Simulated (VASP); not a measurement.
VASP runs on InSb (space group F-43m) share one base input (PBEsol GGA, plane waves, VASP's PBE PAW potentials (set 64)) and change the settings named in each case.

**INCAR**
```
NELM = 100   # most electronic steps
LCHARG = .FALSE.
LREAL = .FALSE.   # projection in real space or not
ENCUT = 300   # plane-wave cut-off (eV)
SIGMA = 0.02   # width (eV)
SYSTEM = InSb
EDIFF = 1E-6   # SCF stop (eV)
ISIF = 2
GGA = PS   # PBEsol
ALGO = Normal   # blocked Davidson
LWAVE = .FALSE.
PREC = Accurate
ISMEAR = -1   # Fermi-Dirac
LMAXMIX = 4
LASPH = .TRUE.
```

**POSCAR**
```
InSb
1
    0.0000000000     3.2400000000     3.2400000000
    3.2400000000     0.0000000000     3.2400000000
    3.2400000000     3.2400000000     0.0000000000
In Sb
1 1
Direct
  0.0000000000   0.0000000000   0.0000000000
  0.2500000000   0.2500000000   0.2500000000
```

KPOINTS:
```
kpoints
0
Gamma
 5 5 5
0 0 0
```

POTCAR, in this order: In_d Sb (PBE.64 set). Program: vasp_std.

| change | E(σ→0) (eV/atom) | pressure (GPa) | −TS (eV) |
|---|---|---|---|
| base run | -3.8193 | 0.82 | -0.0006 |
| GGA removed, POTCAR In_d Sb (LDA.64 set) | -4.0784 | -0.57 | -0.0006 |
| GGA_COMPAT = .FALSE., LNONCOLLINEAR = .TRUE., LSORBIT = .TRUE., MAGMOM = 0.0 0.0 0.0 0.0 0.0 0.0, program vasp_ncl | -3.8712 | ___ | ___ |
| KPOINTS 3×3×3 Γ-centred mesh | -3.6013 | 2.30 | -0.0028 |

Question: Complete the blanks.

Answer: 
- GGA_COMPAT = .FALSE., LNONCOLLINEAR = .TRUE., LSORBIT = .TRUE., MAGMOM = 0.0 0.0 0.0 0.0 0.0 0.0, program vasp_ncl, pressure (GPa): 0.83
- GGA_COMPAT = .FALSE., LNONCOLLINEAR = .TRUE., LSORBIT = .TRUE., MAGMOM = 0.0 0.0 0.0 0.0 0.0 0.0, program vasp_ncl, −TS (eV): -0.0004

Energies of different potentials or functionals have different zeros.  Unless said otherwise, spin-orbit coupling is left out, though it shifts the bands of the heavy elements here. At 300 eV the pressure can carry a Pulay error. The k-meshes are coarse, so energies and pressures can also carry a mesh error. −TS comes from the Γ point alone, where the gap closes, and scales with that point's weight in the mesh: it is no property of InSb.

Left out are runs that ran out of time, are held back, or changed the cell or the kind of run, fixed moments of cells without a moment, rows past the twelfth, gaps on odd meshes, pressures of charged cells and columns that move by less than the noise.

The structure is a typed InSb crystal (F-43m). The cell was not relaxed at this level.
